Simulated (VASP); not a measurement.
# K2OsCl4O (a cell with a defect) in VASP: notebook

Runs on K2OsCl4O (a cell with a defect). Level: PBE. Tasks: single point.

Everything below comes from runs of VASP 6.6.1. Logs are shortened: lines on timing, memory, paths and dates and some standing lists are left out, and cuts for length are marked.

### Step 1. The structure

The cell holds a defect, 8 atoms: a = 6.603 Å, b = 6.560 Å, c = 6.557 Å, α = 115.87°, β = 116.79°, γ = 94.94°.

The cell was built by a generator and needn't be a form met in nature.

### Step 2. Single point, PBE

INCAR reads:

```
SYSTEM = K2OsCl4O
  ALGO = Fast
  EDIFF = 1E-6
  ENCUT = 520
  GGA = PE
  ISIF = 2
  ISMEAR = -1
  LASPH = .True.
  LCHARG = .False.
  LREAL = .False.
  LWAVE = .False.
  NBANDS = 40
  NELM = 80
  PREC = Accurate
  SIGMA = 0.05
```

KPOINTS reads:

```
k-points
0
Gamma
  3 3 3
  0 0 0
```

POSCAR reads:

```
K2OsCl4O
1.0
   -3.4101610000      3.4692450000      4.4648480000
    3.4818250000     -3.3563480000      4.4319100000
    3.4808770000      3.4270630000     -4.3746670000
K Os O Cl
2 1 1 4
Direct
    0.7364557347      0.2147992040      0.4460155835
    0.2750072540      0.7044563064      0.5039294504
    0.9773579668      0.0135642775      0.9963278165
    0.2092766977      0.1930268392     -0.0108810055
    0.2170003581      0.2237509601      0.4810047788
    0.2451654972      0.7581593965      0.0059627147
    0.7816032793      0.7713983342      0.5317208897
    0.7195170632      0.2525901334      0.9664022562
```

Potentials or basis: VASP PAW PBE potentials, release 64 (K_sv, Os, O, Cl).

Command:

```console
cat potpaw_PBE.64/K_sv/POTCAR potpaw_PBE.64/Os/POTCAR potpaw_PBE.64/O/POTCAR potpaw_PBE.64/Cl/POTCAR > POTCAR
mpirun -np 1 vasp_std > vasp.out
```

OUTCAR:

```text
SYSTEM = K2OsCl4O
   EDIFF = 1E-6
   ENCUT = 520
   GGA = PE
   ISIF = 2
   ISMEAR = -1
   LASPH = .True.
   LREAL = .False.
   NELM = 80
   PREC = Accurate

 ion  position               nearest neighbor table
   1  0.736  0.215  0.446-   5 3.07   6 3.19   7 3.21   8 3.21
   2  0.275  0.704  0.504-   5 3.07
   3  0.977  0.014  0.996-   4 1.88   7 2.31   5 2.40   8 2.41   6 2.54
   4  0.209  0.193  0.989-   3 1.88
   5  0.217  0.224  0.481-   3 2.40   1 3.07   2 3.07
   6  0.245  0.758  0.006-   3 2.54   1 3.19
   7  0.782  0.771  0.532-   3 2.31   1 3.21
   8  0.720  0.253  0.966-   3 2.41   1 3.21

  LATTYP: Found a triclinic cell.
 ALAT       =     6.9632963827
 B/A-ratio  =     1.3930130406
 C/A-ratio  =     0.9697797663
 COS(alpha) =     0.0026378830
 COS(beta)  =     0.5368628944
 COS(gamma) =     0.7032821257

  Lattice vectors:

 A1 = (  -6.9627020000,  -0.0707150000,  -0.0572430000)
 A2 = (  -6.8919860000,   6.8255930000,   0.0329380000)
 A3 = (  -3.5525410000,  -3.5399600000,  -4.5220910000)

Analysis of symmetry for initial positions (statically):
=====================================================================
 Subroutine PRICEL returns:
 Original cell was already a primitive cell.

 Routine SETGRP: Setting up the symmetry group for a
 triclinic supercell.

 Subroutine GETGRP returns: Found  1 space group operations
 (whereof  1 operations were pure point group operations)
 out of a pool of  2 trial point group operations.

The static configuration has the point symmetry C_1 .

Analysis of symmetry for dynamics (positions and initial velocities):
=====================================================================
 Subroutine PRICEL returns:
 Original cell was already a primitive cell.

 Routine SETGRP: Setting up the symmetry group for a
 triclinic supercell.

 Subroutine GETGRP returns: Found  1 space group operations
 (whereof  1 operations were pure point group operations)
 out of a pool of  2 trial point group operations.

The dynamic configuration has the point symmetry C_1 .

 Subroutine INISYM returns: Found  1 space group operations
 (whereof  1 operations are pure point group operations),
 and found     1 'primitive' translations

----------------------------------------------------------------------------------------

                                     Primitive cell

  volume of cell :     213.5262

  direct lattice vectors                    reciprocal lattice vectors
    -3.410161000  3.469245000  4.464848000    -0.002367532  0.143583150  0.110597541
     3.481825000 -3.356348000  4.431910000     0.142737111 -0.002918930  0.111287778
     3.480877000  3.427063000 -4.374667000     0.142188505  0.143585901 -0.002967397

  length of vectors
     6.603008903  6.559725869  6.557360510     0.181255461  0.181017602  0.202097223

  position of ions in fractional coordinates (direct lattice)
     0.736455735  0.214799204  0.446015583
     0.275007254  0.704456306  0.503929450
     0.977357967  0.013564278  0.996327816
     0.209276698  0.193026839  0.989118994
     0.217000358  0.223750960  0.481004779
     0.245165497  0.758159396  0.005962715
     0.781603279  0.771398334  0.531720890
     0.719517063  0.252590133  0.966402256

  ion indices of the primitive-cell ions
   primitive index   ion index
                 1           1
                 2           2
                 3           3
                 4           4
                 5           5
                 6           6
                 7           7
                 8           8

----------------------------------------------------------------------------------------

 KPOINTS: k-points

Automatic generation of k-mesh.
 Grid dimensions read from file:
 generate k-points for:    3    3    3

 Generating k-lattice:

  Cartesian coordinates                     Fractional coordinates (reciprocal lattice)
    -0.000789177  0.047861050  0.036865847     0.333333333 -0.000000000  0.000000000
     0.047579037 -0.000972977  0.037095926     0.000000000  0.333333333  0.000000000
     0.047396168  0.047861967 -0.000989132     0.000000000 -0.000000000  0.333333333

  Length of vectors
     0.060418487  0.060339201  0.067365741

  Shift w.r.t. Gamma in fractional coordinates (k-lattice)
     0.000000000  0.000000000  0.000000000

 Subroutine IBZKPT returns following result:
 ===========================================

 Found     14 irreducible k-points:

 Following reciprocal coordinates:
            Coordinates               Weight
  0.000000  0.000000  0.000000      1.000000
  0.333333  0.000000  0.000000      2.000000
 -0.000000  0.333333 -0.000000      2.000000
  0.333333  0.333333 -0.000000      2.000000
 -0.333333  0.333333 -0.000000      2.000000
 -0.000000  0.000000  0.333333      2.000000
  0.333333  0.000000  0.333333      2.000000
 -0.333333  0.000000  0.333333      2.000000
 -0.000000  0.333333  0.333333      2.000000
  0.333333  0.333333  0.333333      2.000000
 -0.333333  0.333333  0.333333      2.000000
  0.000000 -0.333333  0.333333      2.000000
  0.333333 -0.333333  0.333333      2.000000
 -0.333333 -0.333333  0.333333      2.000000
   k-points           NKPTS =     14   k-points in BZ     NKDIM =     14   number of bands    NBANDS=     40
   number of dos      NEDOS =    301   number of ions     NIONS =      8
   total plane-waves  NPLWV = 125000
   dimension x,y,z NGX =    50 NGY =   50 NGZ =   50
   dimension x,y,z NGXF=   100 NGYF=  100 NGZF=  100
   ions per type =               2   1   1   4
   NGX,Y,Z   is equivalent  to a cutoff of  12.59, 12.67, 12.68 a.u.
   NGXF,Y,Z  is equivalent  to a cutoff of  25.18, 25.34, 25.35 a.u.
 SYSTEM =  K2OsCl4O
   PREC   = accura    normal or accurate (medium, high low for compatibility)
   ISTART =      0    job   : 0-new  1-cont  2-samecut
   ICHARG =      2    charge: 1-file 2-atom 10-const
   ISPIN  =      1    spin polarized calculation?
   LNONCOLLINEAR =      F non collinear calculations
   LSORBIT =      F    spin-orbit coupling
   LASPH  =      T    aspherical Exc in radial PAW
   ENCUT  =  520.0 eV  38.22 Ry    6.18 a.u.  12.28 12.20 12.19*2*pi/ulx,y,z
   NELM   =     80;   NELMIN=  2; NELMDL= -5     # of ELM steps
   EDIFF  = 0.1E-05   stopping-criterion for ELM
   LREAL  =      F    real-space projection
   EDIFFG = 0.1E-04   stopping-criterion for IOM
   NSW    =      0    number of steps for IOM
   IBRION =     -1    ionic relax: 0-MD 1-quasi-New 2-CG
   NFREE  =      0    steps in history (QN), initial steepest desc. (CG)
   ISIF   =      2    stress and relaxation
   ISYM   =      2    0-nonsym 1-usesym 2-fastsym
   POTIM  = 0.5000    time-step for ionic-motion
   TEBEG  =    0.0;   TEEND  =   0.0 temperature during run
   PSTRESS=    0.0 pullay stress
   NELECT =      60.0000    total number of electrons
   NUPDOWN=      -1.0000    fix difference up-down
   EMIN   =  10.00;   EMAX   =-10.00  energy-range for DOS
   EFERMI =   0.00;   METHOD = LEGACY
   ISMEAR =    -1;   SIGMA  =   0.05  broadening in eV -4-tet -1-fermi 0-gaus
   EFERMI_NEDOS =   21; number of points for ismear=-14 and -15
   IALGO  =     68    algorithm
   IMIX   =      4    mixing-type and parameters
     AMIX     =   0.40;   BMIX     =  1.00
     AMIX_MAG =   1.60;   BMIX_MAG =  1.00
  volume/ion in A,a.u.               =      26.69       180.12
  Fermi-wavevector in a.u.,A,eV,Ry     =   1.072280  2.026315 15.643767  1.149784
  Thomas-Fermi vector in A             =   2.208045
   LORBIT       =      0    0 simple, 1 ext, 2 COOP (PROOUT), +10 PAW based schemes
   GGA     = PE    functional components
   LHFCALC =     F    Hartree Fock is set to
   AEXX    =    0.0000 exact exchange contribution
   IVDW    =     0    specifies the selected vdW correction
   LEPSILON=     F    determine dielectric tensor
   LRPA    =     F    only Hartree local field effects (RPA)
 non-spin polarized calculation
 RMM-DIIS sequential band-by-band and
  energy-cutoff  :      520.00
  volume of cell :      213.53
 maximum number of plane-waves:      5766
 NGX is ok and might be reduce to    50
   NGX = 25   NGY = 25   NGZ = 25

 number of electron      60.0000001 magnetization

 Free energy of the ion-electron system (eV)
  ---------------------------------------------------
  ext. energy  EPLUGINS =         0.00000000
  ---------------------------------------------------
  free energy    TOTEN  =       -33.18825557 eV

  energy without entropy =      -33.06349589  energy(sigma->0) =      -33.12587573

 E-fermi :   1.2182     XC(G=0):  -8.0612

 val. band max:        1.2106582277   @ k =   0.3333   0.3333   0.3333
 cond. band min:       1.2207309228   @ k =  -0.0000   0.3333  -0.0000
 fundamental gap:      0.0100726951
 Fermi energy:         1.2182444668

 k-point     1 :       0.0000    0.0000    0.0000
  band No.  band energies     occupation
      1     -28.5255      2.00000
      2     -28.4701      2.00000
      3     -16.5695      2.00000
      4     -14.4338      2.00000
      5     -14.0324      2.00000
      6     -13.9349      2.00000
[... 32 lines left out ...]
     39       7.3146      0.00000
     40       7.7881      0.00000

 k-point     2 :       0.3333    0.0000    0.0000
  band No.  band energies     occupation
      1     -28.5253      2.00000
      2     -28.4701      2.00000
      3     -16.5670      2.00000
      4     -14.4053      2.00000
      5     -14.0861      2.00000
      6     -13.9723      2.00000
[... 32 lines left out ...]
     39       7.7965      0.00000
     40       8.0634      0.00000

 k-point     3 :      -0.0000    0.3333   -0.0000
  band No.  band energies     occupation
      1     -28.5253      2.00000
      2     -28.4701      2.00000
      3     -16.5674      2.00000
      4     -14.4069      2.00000
      5     -14.1163      2.00000
      6     -13.9315      2.00000
[... 32 lines left out ...]
     39       7.7339      0.00000
     40       8.1574      0.00000

 k-point     4 :       0.3333    0.3333   -0.0000
  band No.  band energies     occupation
      1     -28.5252      2.00000
      2     -28.4701      2.00000
      3     -16.5663      2.00000
      4     -14.3683      2.00000
      5     -14.1508      2.00000
      6     -13.9727      2.00000
[... 32 lines left out ...]
     39       8.0163      0.00000
     40       8.2559      0.00000
[... 342 lines left out ...]
     39       7.7482      0.00000
     40       8.1840      0.00000

 k-point    13 :       0.3333   -0.3333    0.3333
  band No.  band energies     occupation
      1     -28.5252      2.00000
      2     -28.4700      2.00000
      3     -16.5630      2.00000
      4     -14.4261      2.00000
      5     -14.1242      2.00000
      6     -13.9863      2.00000
[... 32 lines left out ...]
     39       7.8893      0.00000
     40       8.3066      0.00000

 k-point    14 :      -0.3333   -0.3333    0.3333
  band No.  band energies     occupation
      1     -28.5252      2.00000
      2     -28.4701      2.00000
      3     -16.5621      2.00000
      4     -14.4857      2.00000
      5     -14.0818      2.00000
      6     -13.9668      2.00000
[... 32 lines left out ...]
     39       7.8722      0.00000
     40       8.1443      0.00000

------------------------ aborting loop because EDIFF is reached ----------------------------------------

  FORCE on cell =-STRESS in cart. coord.  units (eV):
  Direction    XX          YY          ZZ          XY          YZ          ZX
  --------------------------------------------------------------------------------------
  -------------------------------------------------------------------------------------
  Total       -0.0252137     -0.2049256     -4.6772869      2.2742920     -0.5861414      1.2630365
  in kB       -0.1891891     -1.5376434    -35.0956669     17.0649776     -4.3980678      9.4770985
  external PRESSURE =     -12.2741665 kB  Pullay stress =       0.0000000 kB

 VOLUME and BASIS-vectors are now :
 -----------------------------------------------------------------------------
  energy-cutoff  :      520.00
  volume of cell :      213.53
      direct lattice vectors                 reciprocal lattice vectors
    -3.410161000  3.469245000  4.464848000    -0.002367532  0.143583150  0.110597541
     3.481825000 -3.356348000  4.431910000     0.142737111 -0.002918930  0.111287778
     3.480877000  3.427063000 -4.374667000     0.142188505  0.143585901 -0.002967397

 POSITION                                       TOTAL-FORCE (eV/Angst)
 -----------------------------------------------------------------------------------
     -0.21101      3.36253      2.28896         0.350209     -0.062903     -0.119094
      3.26909      0.31666      2.14543         0.065625     -0.322303      0.124732
      0.18238      6.75965      0.06527        -0.799933      1.579922      4.632189
      3.40142      3.46794     -2.53720         0.825871     -0.303172     -2.580223
      1.71337      1.65028     -0.14372        -0.216274     -0.510948     -0.427875
      1.82448     -1.67367      4.42864         0.609746     -0.562420     -0.609696
      1.87134      1.94473      4.58241        -0.300656     -0.608962     -0.696275
      1.78973      4.96032      0.10430        -0.534588      0.790787     -0.323757
 -----------------------------------------------------------------------------------
    total drift:                               -0.001268     -0.000869     -0.000547

  FREE ENERGIE OF THE ION-ELECTRON SYSTEM (eV)
  ---------------------------------------------------
  free  energy   TOTEN  =       -33.1882555686 eV

  energy  without entropy=      -33.0634958937  energy(sigma->0) =      -33.12587573
```

Run time: 2.5 min. Hardware: 1 thread of AMD EPYC 9R45 (Zen 5), shared host; peak memory 0.39 GiB.

Results:

* Free energy: -33.1883 eV
* Pressure: -1.2 GPa
* Largest force: 4.959 eV/Å
* Band gap on the k mesh: none (metal or under the smearing width)

Forces in eV/Å, atoms in the order of the input:
```
K    0.350 -0.063 -0.119
K    0.066 -0.322  0.125
Os  -0.800  1.580  4.632
O    0.826 -0.303 -2.580
Cl  -0.216 -0.511 -0.428
Cl   0.610 -0.562 -0.610
Cl  -0.301 -0.609 -0.696
Cl  -0.535  0.791 -0.324
```

Caveat: the k mesh is coarse (spacing up to 0.42 Å⁻¹), so the values aren't converged. The run has no spin-orbit coupling, so splittings on Os are missing.

[end of part 1 of 2]
